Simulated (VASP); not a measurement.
NiS, 4 atoms in the cell. Symmetry: P6_3/mmc, No. 194, hexagonal system. Conventional cell: a = 3.449 Å, b = 3.449 Å, c = 5.198 Å, α = 90.00°, β = 90.00°, γ = 120.00°. Ni (site symmetry -3m) has 6 S at 2.38 Å and 2 Ni at 2.60 Å as nearest neighbours. S (site symmetry -6m2) is surrounded by 6 Ni at 2.38 Å. The cell was built by a generator and needn't be a form met in nature.

```yaml
Program: VASP 6.6.1
Task: single point
Functional: PBE
Potentials_or_basis: VASP PAW PBE potentials, release 64 (Ni, S)
Cutoff: 520 eV
k_mesh: 7 × 7 × 4
Occupations: gaussian, width 0.0528 eV
Spin: non-collinear spin, typed start, spin-orbit coupling
Starting_moments: "[[0.0, 0.0, 2.0], [-0.0, -0.0, -2.0], [0.0, 0.0, 0.0], [0.0, 0.0, 0.0]] μB"
Dipole_correction: no
Further_INCAR_settings: ALGO = Fast; EDIFF = 1e-07; NBANDS = 46
```

Potentials or basis: VASP PAW PBE potentials, release 64 (Ni, S).

Command:

```sh
$ cat potpaw_PBE.64/Ni/POTCAR potpaw_PBE.64/S/POTCAR > POTCAR
$ mpirun -np 1 vasp_ncl > vasp.out
```

Hardware: 1 thread of Intel(R) Xeon(R) Platinum 8175M CPU @ 2.50GHz (Skylake/Cascade Lake), with other jobs on the host.

Task: How long does it take, and how much memory?

Result: Wall time 7.8 min on 1 thread of Intel(R) Xeon(R) Platinum 8175M CPU @ 2.50GHz (Skylake/Cascade Lake), on a shared host, peak memory 0.36 GiB. Counts: scf iterations 26, k points 28.
